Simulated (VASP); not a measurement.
OSZICAR of a VASP run on a hypothetical non-molecular crystal of chlorine (atoms displaced from the space group 141 structure):

**OSZICAR**
```
...
 Linear response to external field (no local field effect), progress :
  Direction:   3
       N       E                     dE             d eps       ncg     rms          rms(c)
RMM:   1    -0.414993497581E+01   -0.41499E+01   -0.16578E+01  6091   0.693E+00
RMM:   2    -0.738797833457E+02   -0.69730E+02   -0.11341E+00  4731   0.166E+00
RMM:   3    -0.738142295270E+02    0.65554E-01   -0.67037E-02  4831   0.170E-01
RMM:   4    -0.738101549380E+02    0.40746E-02   -0.19635E-02  4962   0.310E-02
RMM:   5    -0.738085473272E+02    0.16076E-02   -0.36165E-03  4857   0.540E-03
RMM:   6    -0.738082703800E+02    0.27695E-03   -0.23635E-03  4264   0.120E-03
RMM:   7    -0.738082112857E+02    0.59094E-04   -0.65470E-04  3374   0.330E-04
RMM:   8    -0.738082028913E+02    0.83944E-05   -0.24057E-04  3005   0.179E-04
RMM:   9    -0.738082218389E+02   -0.18948E-04   -0.12012E-04  2798   0.155E-04
RMM:  10    -0.738082179506E+02    0.38883E-05   -0.57971E-05  2589   0.149E-04
RMM:  11    -0.738082141249E+02    0.38257E-05   -0.20631E-05  2487   0.149E-04
RMM:  12    -0.738082144730E+02   -0.34815E-06   -0.14865E-06  2360   0.150E-04
 Linear response to external field, progress :
  Direction:   1
       N       E                     dE             d eps       ncg     rms          rms(c)
RMM:   1     0.401980544809E+02    0.40198E+02    0.42703E+02  6125   0.790E+00
RMM:   2    -0.417237796986E+02   -0.81922E+02   -0.15205E+00  4688   0.205E+00    0.724E+00
RMM:   3    -0.410162906358E+02    0.70749E+00   -0.11349E+00  4810   0.660E+00    0.405E+00
RMM:   4    -0.409430309732E+02    0.73260E-01   -0.41451E-01  4772   0.375E+00    0.202E+00
RMM:   5    -0.410406980727E+02   -0.97667E-01   -0.87138E-02  4577   0.226E+00    0.235E-01
RMM:   6    -0.410563769835E+02   -0.15679E-01   -0.44351E-03  4821   0.546E-01    0.934E-02
RMM:   7    -0.410569455777E+02   -0.56859E-03   -0.13188E-03  4922   0.966E-02    0.659E-02
RMM:   8    -0.410587520210E+02   -0.18064E-02   -0.36403E-03  4780   0.527E-02    0.111E-02
RMM:   9    -0.410591211677E+02   -0.36915E-03   -0.21297E-03  5034   0.115E-02    0.292E-03
RMM:  10    -0.410590671411E+02    0.54027E-04   -0.65389E-04  5080   0.334E-03    0.811E-04
RMM:  11    -0.410590208542E+02    0.46287E-04   -0.30076E-05  5114   0.943E-04    0.190E-04
RMM:  12    -0.410590077601E+02    0.13094E-04    0.82368E-05  4836   0.498E-04    0.650E-05
RMM:  13    -0.410590156440E+02   -0.78839E-05    0.54257E-05  3795   0.184E-04    0.197E-05
RMM:  14    -0.410590108343E+02    0.48097E-05    0.87730E-05  3216   0.167E-04    0.455E-06
 Linear response to external field, progress :
  Direction:   2
       N       E                     dE             d eps       ncg     rms          rms(c)
RMM:   1    -0.160708193605E+02   -0.16071E+02   -0.13712E+02  6182   0.832E+00
RMM:   2    -0.387153863915E+02   -0.22645E+02   -0.11722E+00  4722   0.214E+00    0.100E+01
RMM:   3    -0.376779191852E+02    0.10375E+01   -0.22332E+00  4916   0.940E+00    0.598E+00
RMM:   4    -0.373050509327E+02    0.37287E+00   -0.82091E-01  4798   0.527E+00    0.268E+00
RMM:   5    -0.375104427066E+02   -0.20539E+00   -0.17462E-01  4459   0.294E+00    0.317E-01
RMM:   6    -0.375331367431E+02   -0.22694E-01   -0.67922E-03  4826   0.717E-01    0.122E-01
RMM:   7    -0.375317886863E+02    0.13481E-02   -0.65141E-04  4937   0.122E-01    0.857E-02
RMM:   8    -0.375343326862E+02   -0.25440E-02   -0.10289E-03  4726   0.752E-02    0.867E-03
RMM:   9    -0.375353612795E+02   -0.10286E-02   -0.39445E-04  5032   0.132E-02    0.281E-03
RMM:  10    -0.375352919144E+02    0.69365E-04   -0.23606E-04  5026   0.498E-03    0.770E-04
RMM:  11    -0.375352558594E+02    0.36055E-04   -0.19057E-04  5139   0.917E-04    0.375E-04
RMM:  12    -0.375352328460E+02    0.23013E-04   -0.24794E-05  4883   0.862E-04    0.750E-05
RMM:  13    -0.375352327062E+02    0.13973E-06   -0.31376E-05  4511   0.259E-04    0.325E-05
RMM:  14    -0.375352366227E+02   -0.39165E-05   -0.50251E-05  3767   0.225E-04    0.802E-06
 Linear response to external field, progress :
  Direction:   3
       N       E                     dE             d eps       ncg     rms          rms(c)
RMM:   1    -0.414993769600E+01   -0.41499E+01   -0.16578E+01  6091   0.693E+00
RMM:   2    -0.738797833838E+02   -0.69730E+02   -0.11340E+00  4731   0.166E+00    0.526E+00
RMM:   3    -0.740295930003E+02   -0.14981E+00   -0.21306E+00  4990   0.802E+00    0.603E+00
RMM:   4    -0.732695273067E+02    0.76007E+00   -0.71450E-01  4729   0.443E+00    0.122E+00
RMM:   5    -0.732966713786E+02   -0.27144E-01   -0.53545E-02  4667   0.137E+00    0.201E-01
RMM:   6    -0.733013207707E+02   -0.46494E-02   -0.55254E-03  4699   0.281E-01    0.103E-01
RMM:   7    -0.733038082170E+02   -0.24874E-02   -0.54991E-03  4925   0.104E-01    0.190E-02
RMM:   8    -0.733042509803E+02   -0.44276E-03   -0.19835E-03  4973   0.258E-02    0.735E-03
RMM:   9    -0.733043184020E+02   -0.67422E-04    0.69674E-04  4970   0.104E-02    0.250E-03
RMM:  10    -0.733042967843E+02    0.21618E-04   -0.30397E-04  5053   0.374E-03    0.447E-04
RMM:  11    -0.733043005693E+02   -0.37850E-05    0.76278E-05  5098   0.682E-04    0.198E-04
RMM:  12    -0.733042937277E+02    0.68416E-05    0.11069E-05  5085   0.426E-04    0.355E-05
RMM:  13    -0.733042942602E+02   -0.53255E-06   -0.46323E-05  3397   0.176E-04    0.207E-05
RMM:  14    -0.733042938741E+02    0.38612E-06   -0.79373E-06  3243   0.179E-04    0.375E-06
 Linear response DOF=           3
 Linear response progress:
  Degree of freedom:   1/  3
       N       E                     dE             d eps       ncg     rms          rms(c)
RMM:   1    -0.196339031959E+00   -0.19634E+00   -0.24359E-02  5347   0.332E+00
RMM:   2    -0.194578923720E+00    0.17601E-02   -0.27187E-03  4342   0.402E-01    0.928E-02
RMM:   3    -0.194499277760E+00    0.79646E-04   -0.70677E-05  4751   0.671E-02    0.485E-02
RMM:   4    -0.194481646119E+00    0.17632E-04   -0.20354E-05  4912   0.352E-02    0.132E-02
RMM:   5    -0.194474447620E+00    0.71985E-05   -0.10122E-06  5029   0.711E-03    0.848E-03
RMM:   6    -0.194462916141E+00    0.11531E-04   -0.33525E-07  4917   0.425E-03    0.157E-03
RMM:   7    -0.194460690820E+00    0.22253E-05   -0.29817E-08  5055   0.108E-03    0.244E-04
RMM:   8    -0.194460606336E+00    0.84484E-07   -0.14472E-08  5086   0.391E-04    0.799E-05
RMM:   9    -0.194460685085E+00   -0.78749E-07   -0.15853E-08  4740   0.229E-04    0.164E-05
RMM:  10    -0.194460722886E+00   -0.37800E-07   -0.16807E-08  5165   0.125E-04    0.366E-06
RMM:  11    -0.194460728072E+00   -0.51866E-08   -0.54225E-08  5121   0.899E-05    0.125E-06
 Linear response progress:
  Degree of freedom:   2/  3
       N       E                     dE             d eps       ncg     rms          rms(c)
RMM:   1    -0.195496421259E+00   -0.19550E+00   -0.25220E-02  5336   0.332E+00
RMM:   2    -0.193705471134E+00    0.17910E-02   -0.27397E-03  4330   0.404E-01    0.104E-01
RMM:   3    -0.193713132751E+00   -0.76616E-05   -0.64977E-05  4751   0.658E-02    0.557E-02
RMM:   4    -0.193728332775E+00   -0.15200E-04   -0.25081E-05  4897   0.385E-02    0.130E-02
RMM:   5    -0.193682152418E+00    0.46180E-04   -0.87199E-07  5012   0.739E-03    0.530E-03
RMM:   6    -0.193665250067E+00    0.16902E-04   -0.25296E-07  5011   0.338E-03    0.101E-03
RMM:   7    -0.193666505632E+00   -0.12556E-05    0.35026E-09  5075   0.857E-04    0.275E-04
RMM:   8    -0.193668362873E+00   -0.18572E-05    0.91473E-09  5056   0.519E-04    0.911E-05
RMM:   9    -0.193667932074E+00    0.43080E-06    0.19621E-08  4823   0.218E-04    0.276E-05
RMM:  10    -0.193668005323E+00   -0.73249E-07    0.94724E-08  5083   0.147E-04    0.637E-06
RMM:  11    -0.193668033499E+00   -0.28176E-07    0.10826E-07  5215   0.937E-05    0.300E-06
RMM:  12    -0.193668022997E+00    0.10502E-07    0.15000E-07  4710   0.857E-05    0.126E-06
RMM:  13    -0.193668015103E+00    0.78946E-08    0.76769E-08  4720   0.854E-05    0.346E-07
 Linear response progress:
  Degree of freedom:   3/  3
       N       E                     dE             d eps       ncg     rms          rms(c)
RMM:   1    -0.172145157421E+00   -0.17215E+00   -0.46636E-02  5284   0.331E+00
RMM:   2    -0.170734683992E+00    0.14105E-02   -0.27326E-03  4235   0.395E-01    0.126E-01
RMM:   3    -0.170855798623E+00   -0.12111E-03   -0.19709E-04  4621   0.105E-01    0.430E-02
RMM:   4    -0.171032611379E+00   -0.17681E-03   -0.43105E-05  4852   0.491E-02    0.555E-03
RMM:   5    -0.171048888746E+00   -0.16277E-04   -0.92906E-07  4933   0.897E-03    0.125E-03
RMM:   6    -0.171060168057E+00   -0.11279E-04   -0.67699E-08  4980   0.211E-03    0.315E-04
RMM:   7    -0.171062735299E+00   -0.25672E-05   -0.17834E-08  5029   0.633E-04    0.154E-04
RMM:   8    -0.171063087271E+00   -0.35197E-06   -0.10038E-08  5092   0.225E-04    0.827E-05
RMM:   9    -0.171063094166E+00   -0.68945E-08   -0.47558E-09  5018   0.195E-04    0.287E-05
 Linear response finished
```

Task: Which electronic solver shows in the log?

Result: It is RMM-DIIS, which VASP uses for the linear-response part shown here. These lines don't tell the ground state's solver: the INCAR had ALGO = Normal, which is blocked Davidson.

Task: Can the final energy be trusted as converged?

Result: The calculation finished and its ground state met the threshold. Those steps come before the lines shown, whose energies belong to the linear response and aren't the total energy. It ran with EDIFF = 1E-8, NELM = 100 (PBE GGA, plane waves, VASP's PBE PAW potentials (set 64)).

The structure was generated: chlorine atoms were put into an ordered model structure without Cl₂ molecules, unlike real solid chlorine, which is a molecular insulator. The cell was not relaxed at this level, atoms are displaced from their ideal sites. The k-mesh is coarse (spacing up to 0.34 per Å, 2π included), so the numbers may not be converged in it. The cell comes out as a metal, so its response to the external field gives no meaningful static dielectric constant. The run is one of a series of settings (EDIFF = 1E-8, IBRION = 8, LEPSILON = .TRUE., NSW = 1 against the base run), some of them coarse on purpose.
